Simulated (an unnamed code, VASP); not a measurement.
# Si106SnGe25 (amorphous Si0.8Ge0.2): VASP beside the unnamed code, part 2 of 2

Wanted: the spread between two codes on one cell, functional and k mesh. Of the first pair: The structure shown is the start of the unnamed-code relaxation below; VASP solves that cell, so the two are compared at the walk's first step.

VASP 6.6.1 and the unnamed code.

So far. Step 3 (VASP: single point, PBEsol, start cell, pair 1): The run ends at a pressure of -1.20 GPa, with forces up to 1.7 eV/Å.

## (5) the unnamed code: relaxation, PBEsol

This run makes the geometry at which the two programs are then compared.

The structure compared here is the end of the unnamed-code relaxation.

This is the run of step 2 again, met here at its other cell.

## (6) VASP: single point, PBEsol, relaxed atoms in a fixed cell, pair 2

The same cell, functional, mesh and smearing now go to VASP, with its own data sets.

The input, INCAR:

```
SYSTEM = Si106SnGe25
PREC = Accurate
ENCUT = 410
EDIFF = 1E-06
NELM = 120
ISMEAR = -1
SIGMA = 0.025
LREAL = Auto
ALGO = Normal
GGA = PS
NBANDS = 486
LORBIT = 11
LWAVE = .FALSE.
LCHARG = .FALSE.
ISIF = 2
LASPH = .TRUE.
GGA_COMPAT = .FALSE.
EFERMI = MIDGAP
```

The input, POSCAR:

```
Si106SnGe25
1.0
   14.0275000000      0.0000000000      0.0000000000
    0.0000000000     14.0275000000      0.0000000000
    0.0000000000      0.0000000000     14.0275000000
Si Ge Sn
106 25 1
Direct
    0.7335300000      0.0964700000      0.3085500000
    0.5673800000      0.6090100000      0.6687200000
[... 4 atom lines left out ...]
    0.5011700000      0.8121300000      0.0994700000
[... 1 atom line left out ...]
    0.8049700000      0.1450000000      0.9862400000
[... 2 atom lines left out ...]
    0.6637100000      0.9173200000      0.4812900000
[... 4 atom lines left out ...]
    0.8285300000      0.1945500000      0.8270800000
    0.9270700000      0.6789500000      0.8212600000
[... 2 atom lines left out ...]
    0.2012200000      0.8554300000      0.2862200000
[... 1 atom line left out ...]
    0.5754400000      0.1124000000      0.2479500000
[... 3 atom lines left out ...]
    0.6418900000      0.0392800000      0.8002500000
[... 1 atom line left out ...]
    0.0854400000      0.0250200000      0.0066400000
[... 5 atom lines left out ...]
    0.0003100000      0.6279800000      0.0883800000
    0.7892400000      0.9420300000      0.2767900000
[... 3 atom lines left out ...]
    0.1077800000      0.8613500000      0.0445900000
[... 1 atom line left out ...]
    0.0371200000      0.6178700000      0.9271000000
[... 4 atom lines left out ...]
    0.6749200000      0.6312600000      0.0061200000
    0.6617000000      0.8440000000      0.3298500000
    0.6849000000      0.0321400000      0.9619000000
[... 2 atom lines left out ...]
    0.0630600000      0.0481500000      0.8448500000
    0.0966500000      0.7780900000      0.8970800000
[... 4 atom lines left out ...]
    0.9775300000      0.1677500000      0.2044400000
[... 1 atom line left out ...]
    0.8480400000      0.8924400000      0.8104800000
    0.7995400000      0.0496800000      0.7478300000
[... 1 atom line left out ...]
    0.7611700000      0.8860800000      0.9576200000
[... 5 atom lines left out ...]
    0.6261100000      0.7898100000      0.9844700000
[... 3 atom lines left out ...]
    0.0091400000      0.6917900000      0.4249200000
    0.8382400000      0.6825000000      0.4648300000
[... 3 atom lines left out ...]
    0.9367400000      0.0713100000      0.0694700000
[... 3 atom lines left out ...]
    0.9934200000      0.2086000000      0.8474600000
[... 4 atom lines left out ...]
    0.9924900000      0.7863800000      0.1420900000
    0.8834700000      0.5176700000      0.1391300000
[... 2 atom lines left out ...]
    0.0147600000      0.8882300000      0.7938900000
[... 1 atom line left out ...]
    0.5047800000      0.8496500000      0.2633800000
[... 3 atom lines left out ...]
    0.2464500000      0.8158200000      0.1252600000
[... 1 atom line left out ...]
    0.7263300000      0.5833700000      0.1706200000
    0.2093700000      0.0251900000      0.2669000000
[... 2 atom lines left out ...]
    0.0392200000      0.8048900000      0.3018900000
[... 1 atom line left out ...]
    0.8259200000      0.2227600000      0.2448400000
[... 1 atom line left out ...]
    0.7662200000      0.2735700000      0.0904300000
[... 2 atom lines left out ...]
    0.9416300000      0.9340000000      0.3629800000
[... 5 atom lines left out ...]
    0.5851300000      0.9973800000      0.0982700000
[... 3 atom lines left out ...]
    0.7798500000      0.5981600000      0.8704500000
[... 1 atom line left out ...]
    0.7190700000      0.6774000000      0.3297800000
[... 1 atom line left out ...]
    0.1014000000      0.2526000000      0.1097100000
[... 3 atom lines left out ...]
    0.0483700000      0.0707200000      0.3252900000
[... 3 atom lines left out ...]
    0.8575200000      0.9062800000      0.1114200000
```

The input, KPOINTS:

```
Automatic mesh
0
Gamma
1 1 1
0 0 0
```

The projector-augmented-wave data sets are Si, Ge_d and Sn_d (PBE family, release 64).

Launch:

```console
$ export OMP_NUM_THREADS=3
$ mpirun -np 1 vasp_gam
```

Log:

```text
[banner, memory and clock lines left out]
running    1 mpi-ranks, on    1 nodes
[...]
Offloading initialized ...    1 GPUs detected
[...]
[... a notice as in an earlier step ...]

 LDA part: xc-table for (Slater+PW92), standard interpolation
 POSCAR, INCAR and KPOINTS ok, starting setup
[...]
entering main loop
       N       E                     dE             d eps       ncg     rms          rms(c)
DAV:   1     0.129861717441E+05    0.12986E+05   -0.24489E+05  1108   0.245E+03
DAV:   2     0.218105691455E+04   -0.10805E+05   -0.10453E+05   972   0.663E+02
DAV:   3    -0.349136506222E+03   -0.25302E+04   -0.23603E+04  1138   0.222E+02
DAV:   4    -0.705255336517E+03   -0.35612E+03   -0.33890E+03  1216   0.848E+01
[...]
DAV:  17    -0.709972675331E+03   -0.31790E-05   -0.46642E-06  1008   0.118E-02    0.298E-03
DAV:  18    -0.709972676610E+03   -0.12797E-05   -0.23220E-06   832   0.328E-03    0.167E-03
DAV:  19    -0.709972677158E+03   -0.54770E-06   -0.72638E-07   704   0.286E-03
   1 F= -.70997268E+03 E0= -.70996426E+03  d E =-.168376E-01
```

Hardware: 1 × NVIDIA H100 80GB HBM3 (shared with other runs) with 1 MPI rank × 3 threads of AMD EPYC 7R13 (Zen 3), shared host.

OUTCAR, selected parts (step 6):

```text
  FREE ENERGIE OF THE ION-ELECTRON SYSTEM (eV)
  ---------------------------------------------------
  free  energy   TOTEN  =      -709.9726771581 eV

  energy  without entropy=     -709.9558395632  energy(sigma->0) =     -709.96425836
```

The run ends at a pressure of -1.25 GPa, with forces up to 0.036 eV/Å.

## (7) Comparison

Compared:

```
              quantity  unnamed  VASP  difference
gap on the k mesh (eV)   0.169  0.168      +0.001
```

The largest component of a force difference here is 15 meV/Å. A gap on the mesh is an upper bound, since the band edges may lie between its points.

## (8) Summary of results

```
r.m.s. force difference (single point, PBEsol, start cell, pair 1)                            : 5.1 meV/Å
difference in gap on the k mesh (single point, PBEsol, relaxed atoms in a fixed cell, pair 2) : 8.7e-4 eV
```

In words: The r.m.s. force difference is 5.1 meV/Å (single point, PBEsol, start cell, pair 1), within the 12 meV/Å picked in this series as the mark of a large difference. How closely two codes agree says nothing of how well the functional describes the real material.

[Lines on the potential files, build, host, timing and source positions are cut from VASP's logs without a mark.]

[Logs are printed without paths, hosts, clocks, repeated set-up lines and the standing remarks that a program may print on its own settings, such as how far it seeks lower states.]

[Hosts, paths, dates, database ids (printed as entryN), source tags and the programs' standing remarks are cut or masked in the printed files.]

[VASP runs that did not converge can be left out without a line of their own.]
